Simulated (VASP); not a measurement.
# Hf2Ir5Pt (a cell with a defect) in VASP: density of states with PBE

Aim: the density of states of Hf2Ir5Pt (a cell with a defect) with PBE.

Program: VASP 6.6.1. These are calculated values, not measurements. Logs are shortened: lines on timing, memory, paths and dates and some standing lists are left out, and cuts for length are marked.

### Step 1. The crystal as given

The cell holds a defect, 8 atoms: a = 5.578 Å, b = 3.904 Å, c = 5.508 Å, α = 90.68°, β = 90.76°, γ = 90.88°.

The cell was built by a generator and needn't be a form met in nature.

### Step 2. Density of states, PBE

POSCAR reads:

```
Hf2Ir5Pt
1.0
    3.9180800000     -0.0428530000     -3.9702130000
   -0.0378310000      3.9040080000      0.0050220000
    3.8682720000     -0.0328090000      3.9204050000
Ir Pt Hf
5 1 2
Direct
    0.2592330000      0.5013430000      0.7321660000
    0.7224290000      0.5060250000      0.2663410000
    0.0047920000      0.9714780000      0.4929880000
    0.5371280000      0.9524330000      0.9810840000
    0.2411890000      0.4780730000      0.2668080000
    0.7516310000      0.5311670000      0.7485440000
    0.9901330000      0.9941130000      0.9555480000
    0.4606090000      0.0246260000      0.4808710000
```

INCAR.step1 reads:

```
PREC = Accurate
ENCUT = 520
EDIFF = 1E-7
ISMEAR = -1
SIGMA = 0.1
LREAL = F
LASPH = T
NELM = 100
ALGO = Fast
ISIF = 2
LWAVE = F
LCHARG = T
LMAXMIX = 4
GGA = PE
NBANDS = 48
```

KPOINTS.step1 reads:

```
Automatic mesh
0
Gamma
  3 5 3
  0.5 0 0.5
```

INCAR.step2 reads:

```
PREC = Accurate
ENCUT = 520
EDIFF = 1E-7
ISMEAR = -5
SIGMA = 0.1
LREAL = F
LASPH = T
NELM = 100
ALGO = Fast
ISIF = 2
LWAVE = F
LCHARG = F
LMAXMIX = 4
GGA = PE
LORBIT = 11
NBANDS = 48
NEDOS = 1001
ICHARG = 11
```

KPOINTS.step2 reads:

```
regular mesh
0
Gamma
  5 8 5
```

Potentials or basis: VASP PAW PBE potentials, release 64 (Ir, Pt, Hf_pv).

Launch:

```bash
cat potpaw_PBE.64/Ir/POTCAR potpaw_PBE.64/Pt/POTCAR potpaw_PBE.64/Hf_pv/POTCAR > POTCAR
cp INCAR.step1 INCAR
cp KPOINTS.step1 KPOINTS
mpirun -np 1 vasp_std > vasp.out
cp INCAR.step2 INCAR
cp KPOINTS.step2 KPOINTS
mpirun -np 1 vasp_std > vasp.out
```

OUTCAR:

```text
PREC = Accurate
   ENCUT = 520
   EDIFF = 1E-7
   ISMEAR = -5
   LREAL = F
   LASPH = T
   NELM = 100
   ISIF = 2
   GGA = PE
   LORBIT = 11
   ICHARG = 11

 ion  position               nearest neighbor table
   1  0.259  0.501  0.732-   5 2.56   8 2.59   4 2.68   3 2.68   8 2.72   6 2.75   7 2.75   7 2.78
                             3 2.80   6 2.84   5 2.95   4 3.00
   2  0.722  0.506  0.266-   4 2.58   6 2.66   8 2.66   3 2.67   5 2.69   8 2.78   4 2.83   6 2.86
                             5 2.90   3 2.92   7 2.97   7 3.04
   3  0.005  0.971  0.493-   8 2.55   7 2.55   6 2.64   5 2.66   2 2.67   1 2.68   5 2.69   1 2.80
                             2 2.92   7 2.96   6 2.97   8 3.05
   4  0.537  0.952  0.981-   6 2.41   7 2.54   2 2.58   1 2.68   8 2.80   8 2.80   2 2.83   6 2.86
                             5 2.95   1 3.00   7 3.06   5 3.08
   5  0.241  0.478  0.267-   8 2.47   1 2.56   3 2.66   2 2.69   3 2.69   8 2.70   7 2.87   2 2.90
                             4 2.95   1 2.95   7 3.01   4 3.08
   6  0.752  0.531  0.749-   4 2.41   7 2.48   3 2.64   2 2.66   1 2.75   7 2.75   1 2.84   2 2.86
                             4 2.86   8 2.91   8 2.94   3 2.97
   7  0.990  0.994  0.956-   6 2.48   4 2.54   3 2.55   1 2.75   6 2.75   1 2.78   5 2.87   3 2.96
                             2 2.97   5 3.01   2 3.04   4 3.06   8 3.73
   8  0.461  0.025  0.481-   5 2.47   3 2.55   1 2.59   2 2.66   5 2.70   1 2.72   2 2.78   4 2.80
                             4 2.80   6 2.91   6 2.94   3 3.05   7 3.73

  LATTYP: Found a triclinic cell.
 ALAT       =     7.8907815925
 B/A-ratio  =     0.7069200721
 C/A-ratio  =     0.8603325128
 COS(alpha) =     0.0018954080
 COS(beta)  =     0.5723683541
 COS(gamma) =     0.7161721162

  Lattice vectors:

 A1 = (  -0.0498080000,   0.0100440000,   7.8906180000)
 A2 = (  -3.9180800000,   0.0428530000,   3.9702130000)
 A3 = (   3.9061030000,  -3.9368170000,   3.9153830000)

Analysis of symmetry for initial positions (statically):
=====================================================================
 Subroutine PRICEL returns:
 Original cell was already a primitive cell.

 Routine SETGRP: Setting up the symmetry group for a
 triclinic supercell.

 Subroutine GETGRP returns: Found  1 space group operations
 (whereof  1 operations were pure point group operations)
 out of a pool of  2 trial point group operations.

The static configuration has the point symmetry C_1 .

Analysis of symmetry for dynamics (positions and initial velocities):
=====================================================================
 Subroutine PRICEL returns:
 Original cell was already a primitive cell.

 Routine SETGRP: Setting up the symmetry group for a
 triclinic supercell.

 Subroutine GETGRP returns: Found  1 space group operations
 (whereof  1 operations were pure point group operations)
 out of a pool of  2 trial point group operations.

The dynamic configuration has the point symmetry C_1 .

 Subroutine INISYM returns: Found  1 space group operations
 (whereof  1 operations are pure point group operations),
 and found     1 'primitive' translations

----------------------------------------------------------------------------------------

                                     Primitive cell

  volume of cell :     119.9131

  direct lattice vectors                    reciprocal lattice vectors
     3.918080000 -0.042853000 -3.970213000     0.127637894  0.001398840 -0.125928877
    -0.037831000  3.904008000  0.005022000     0.002487300  0.256171518 -0.000310381
     3.868272000 -0.032809000  3.920405000     0.129256323  0.001088459  0.127547306

  length of vectors
     5.578151892  3.904194522  5.507647416     0.179308312  0.256183781  0.181594871

  position of ions in fractional coordinates (direct lattice)
     0.259233000  0.501343000  0.732166000
     0.722429000  0.506025000  0.266341000
     0.004792000  0.971478000  0.492988000
     0.537128000  0.952433000  0.981084000
     0.241189000  0.478073000  0.266808000
     0.751631000  0.531167000  0.748544000
     0.990133000  0.994113000  0.955548000
     0.460609000  0.024626000  0.480871000

  ion indices of the primitive-cell ions
   primitive index   ion index
                 1           1
                 2           2
                 3           3
                 4           4
                 5           5
[... 24 lines left out ...]

 TETIRR: Found    598 inequivalent tetrahedra from     1200

 Subroutine IBZKPT returns following result:
 ===========================================

 Found    101 irreducible k-points:

 Following reciprocal coordinates:
            Coordinates               Weight
  0.000000  0.000000  0.000000      1.000000
  0.200000  0.000000 -0.000000      2.000000
  0.400000  0.000000 -0.000000      2.000000
  0.000000  0.125000  0.000000      2.000000
  0.200000  0.125000 -0.000000      2.000000
  0.400000  0.125000 -0.000000      2.000000
[... 16 lines left out ...]
  0.200000 -0.000000  0.200000      2.000000
  0.400000  0.000000  0.200000      2.000000
 [... further k-points ...]
   k-points           NKPTS =    101   k-points in BZ     NKDIM =    101   number of bands    NBANDS=     48
   number of dos      NEDOS =   1001   number of ions     NIONS =      8
   total plane-waves  NPLWV =  52920
   dimension x,y,z NGX =    42 NGY =   30 NGZ =   42
   dimension x,y,z NGXF=    84 NGYF=   60 NGZF=   84
   ions per type =               5   1   2
   NGX,Y,Z   is equivalent  to a cutoff of  12.52, 12.77, 12.68 a.u.
   NGXF,Y,Z  is equivalent  to a cutoff of  25.03, 25.55, 25.36 a.u.
 SYSTEM =  unknown system
   PREC   = accura    normal or accurate (medium, high low for compatibility)
   ISTART =      0    job   : 0-new  1-cont  2-samecut
   ICHARG =     11    charge: 1-file 2-atom 10-const
   ISPIN  =      1    spin polarized calculation?
   LNONCOLLINEAR =      F non collinear calculations
   LSORBIT =      F    spin-orbit coupling
   LASPH  =      T    aspherical Exc in radial PAW
   ENCUT  =  520.0 eV  38.22 Ry    6.18 a.u.  10.37  7.26 10.24*2*pi/ulx,y,z
   NELM   =    100;   NELMIN=  2; NELMDL=  0     # of ELM steps
   EDIFF  = 0.1E-06   stopping-criterion for ELM
   LREAL  =      F    real-space projection
   EDIFFG = 0.1E-05   stopping-criterion for IOM
   NSW    =      0    number of steps for IOM
   IBRION =     -1    ionic relax: 0-MD 1-quasi-New 2-CG
   NFREE  =      0    steps in history (QN), initial steepest desc. (CG)
   ISIF   =      2    stress and relaxation
   ISYM   =      2    0-nonsym 1-usesym 2-fastsym
   POTIM  = 0.5000    time-step for ionic-motion
   TEBEG  =    0.0;   TEEND  =   0.0 temperature during run
   PSTRESS=    0.0 pullay stress
   NELECT =      75.0000    total number of electrons
   NUPDOWN=      -1.0000    fix difference up-down
   EMIN   =  10.00;   EMAX   =-10.00  energy-range for DOS
   EFERMI =   0.00;   METHOD = LEGACY
   ISMEAR =    -5;   SIGMA  =   0.10  broadening in eV -4-tet -1-fermi 0-gaus
   EFERMI_NEDOS =   21; number of points for ismear=-14 and -15
   IALGO  =     68    algorithm
   IMIX   =      4    mixing-type and parameters
     AMIX     =   0.40;   BMIX     =  1.00
     AMIX_MAG =   1.60;   BMIX_MAG =  1.00
  volume/ion in A,a.u.               =      14.99       101.15
  Fermi-wavevector in a.u.,A,eV,Ry     =   1.400038  2.645687 26.668851  1.960105
  Thomas-Fermi vector in A             =   2.523038
   LORBIT       =     11    0 simple, 1 ext, 2 COOP (PROOUT), +10 PAW based schemes
   GGA     = PE    functional components
   LHFCALC =     F    Hartree Fock is set to
   AEXX    =    0.0000 exact exchange contribution
   IVDW    =     0    specifies the selected vdW correction
   LEPSILON=     F    determine dielectric tensor
   LRPA    =     F    only Hartree local field effects (RPA)
 non-spin polarized calculation
 RMM-DIIS sequential band-by-band and
 Fermi weights with tetrahedron method with Bloechl corrections
  energy-cutoff  :      520.00
  volume of cell :      119.91
 maximum number of plane-waves:      3245
 NGX is ok and might be reduce to    42

 number of electron      75.0000003 magnetization

 Free energy of the ion-electron system (eV)
  ---------------------------------------------------
  ext. energy  EPLUGINS =         0.00000000
  ---------------------------------------------------
  free energy    TOTEN  =       -73.82520004 eV

  energy without entropy =      -73.82520004  energy(sigma->0) =      -73.82520004

 E-fermi :   9.1309     XC(G=0): -13.4806

 val. band max:        9.4307269037   @ k =   0.0000   0.5000   0.0000
 cond. band min:       9.0110310116   @ k =   0.4000  -0.3750   0.4000
 fundamental gap:     -0.4196958921
 Fermi energy:         9.1309211536

 k-point     1 :       0.0000    0.0000    0.0000
  band No.  band energies     occupation
      1     -21.1675      2.00000
      2     -21.0998      2.00000
      3     -21.0889      2.00000
      4     -20.8271      2.00000
      5     -20.7839      2.00000
      6     -20.7313      2.00000
[... 1213 lines left out ...]
     47      13.3838      0.00000
     48      13.6354      0.00000

 [... further k-points ...]

------------------------ aborting loop because EDIFF is reached ----------------------------------------

  FORCE on cell =-STRESS in cart. coord.  units (eV):
  Direction    XX          YY          ZZ          XY          YZ          ZX
  --------------------------------------------------------------------------------------
  -------------------------------------------------------------------------------------
  Total       21.0242480     22.3063680     19.7112188      1.5219812      3.1661236      0.8332123
  in kB      280.9081737    298.0387737    263.3645899     20.3354221     42.3030592     11.1326761
  external PRESSURE =     280.7705124 kB  Pullay stress =       0.0000000 kB

 VOLUME and BASIS-vectors are now :
 -----------------------------------------------------------------------------
  energy-cutoff  :      520.00
  volume of cell :      119.91
      direct lattice vectors                 reciprocal lattice vectors
     3.918080000 -0.042853000 -3.970213000     0.127637894  0.001398840 -0.125928877
    -0.037831000  3.904008000  0.005022000     0.002487300  0.256171518 -0.000310381
     3.868272000 -0.032809000  3.920405000     0.129256323  0.001088459  0.127547306

 POSITION                                       TOTAL-FORCE (eV/Angst)
 -----------------------------------------------------------------------------------
      3.82895      1.92212      1.84369         1.351398     -0.282490      2.337848
      3.84167      1.93583     -1.82149         0.401686     -1.049097     -2.697011
      1.88904      3.77628      1.91857        -2.335347      1.595229      0.039833
      5.86358      3.66310      1.71852        -1.936322      4.196303      5.278172
      1.95900      1.84731      0.09082        -3.775550      1.138636     -2.333171
      5.82043      2.01691     -0.04687        -1.343677     -4.839575     -1.400397
      7.53813      3.80724     -0.17991         4.871469      1.474079      0.715369
      3.66391      0.06062      0.05662         2.766343     -2.233085     -1.940644
 -----------------------------------------------------------------------------------
    total drift:                               -0.005064      0.011050     -0.010317

  FREE ENERGIE OF THE ION-ELECTRON SYSTEM (eV)
  ---------------------------------------------------
  free  energy   TOTEN  =       -73.8252000383 eV

  energy  without entropy=      -73.8252000383  energy(sigma->0) =      -73.82520004

 total charge

# of ion       s       p       d       tot
------------------------------------------
    1        0.726   0.688   7.174   8.587
    2        0.700   0.668   7.096   8.463
    3        0.728   0.705   7.155   8.589
    4        0.730   0.683   7.140   8.553
    5        0.725   0.678   7.169   8.572
    6        0.797   0.822   8.102   9.722
    7        0.400   6.608   1.745   8.753
    8        0.421   6.668   1.872   8.960
--------------------------------------------------
tot          5.226  17.519  47.454  70.198
```

Wall time 8.2 min (1 thread of AMD EPYC 7R13 (Zen 3), shared host); peak memory 0.55 GiB.

Results:

- Valence electrons inside the program's atomic spheres: Ir 8.59, 8.46, 8.55, 8.57; Pt 9.72; Hf 8.75, 8.96

States per cell in windows of 1 eV (zero at the Fermi level; states under -8 eV left out):
| from (eV) | total | Pt6_d | Ir1_d | Ir3_d | Ir5_d | Ir4_d | Ir2_d |
| --- | --- | --- | --- | --- | --- | --- | --- |
| -8.0 | 1.67 | 0.13 | 0.05 | 0.06 | 0.04 | 0.07 | 0.05 |
| -7.0 | 7.27 | 1.65 | 0.55 | 0.58 | 0.39 | 0.62 | 0.42 |
| -6.0 | 9.60 | 1.90 | 1.05 | 1.06 | 0.96 | 0.94 | 0.85 |
| -5.0 | 7.72 | 1.21 | 0.83 | 0.89 | 1.14 | 0.82 | 0.86 |
| -4.0 | 8.81 | 1.10 | 1.11 | 1.06 | 1.08 | 1.15 | 1.09 |
| -3.0 | 10.38 | 0.96 | 1.45 | 1.38 | 1.39 | 1.22 | 1.33 |
| -2.0 | 9.73 | 0.68 | 1.29 | 1.33 | 1.29 | 1.34 | 1.45 |
| -1.0 | 6.90 | 0.47 | 0.83 | 0.80 | 0.87 | 0.96 | 1.04 |
| 0.0 | 4.18 | 0.42 | 0.54 | 0.55 | 0.55 | 0.62 | 0.62 |
| 1.0 | 1.20 | 0.10 | 0.14 | 0.14 | 0.11 | 0.15 | 0.16 |
| 2.0 | 7.24 | 0.43 | 0.52 | 0.50 | 0.56 | 0.52 | 0.53 |
| 3.0 | 6.81 | 0.25 | 0.50 | 0.53 | 0.45 | 0.42 | 0.43 |
| 4.0 | 1.66 | 0.04 | 0.08 | 0.07 | 0.09 | 0.08 | 0.08 |
| 5.0 | 0.00 | 0.00 | 0.00 | 0.00 | 0.00 | 0.00 | 0.00 |

Caveat: the k mesh is coarse (spacing up to 0.38 Å⁻¹), so the values aren't converged; tetrahedron occupations give inexact forces and stress in metals. The run has no spin-orbit coupling, so splittings on Hf, Ir, Pt are missing.
